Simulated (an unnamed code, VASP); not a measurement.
Rb2Si2S: VASP beside the unnamed code

```xyz
5
Lattice="5.8183 0.0000 0.0000 0.0000 5.8183 0.0000 0.0000 0.0000 6.3718" Properties=species:S:1:pos:R:3 pbc="T T T"
Rb    0.0000    0.0000    0.0000
Rb    2.9092    2.9092    3.1859
Si    0.0000    2.9092    0.0000
Si    2.9092    0.0000    0.0000
S     2.9092    2.9092    0.0000
```

Alike in both runs: task relaxation of cell and atoms; functional PBE; k mesh 6 × 6 × 6; occupations gaussian, width 0.1 eV; no spin polarisation.

```csv
,VASP,unnamed code
version,VASP 6.6.1,unnamed code
potentials or method,"VASP PAW PBE potentials, release 64 (Rb_sv, Si, S)","scalar-relativistic, plane waves, PAW"
plane-wave cutoff (eV),600,420
valence electrons in the cell,32,32
```

|  | VASP | unnamed code | unnamed code less VASP |
| --- | --- | --- | --- |
| gap on the k mesh at the Fermi level, each at its own relaxed structure (eV) | none | none | - |
| relaxed volume (Å³/atom) | 43.51 | 43.42 | -0.091 |
| relaxed cell length with the largest relative difference (Å) | 5.844 | 5.840 | -0.0043 |

A gap of «none» marks a metal or a gap that the smearing closes.

Time and hardware:

- unnamed code: 47 s of wall time on 1 thread of an Intel Xeon Platinum 8259CL (Skylake/Cascade Lake), started by `dft run input.yaml --threads 1 --pin off --max-ram 2048MiB --backend cpu --events-out ev --progress --plain --runs-dir out`.

Each time is that of a single run on a host shared with other jobs, which can slow it. The unnamed code's time covers its whole relaxation, of 4 steps. The unnamed code was a development build.
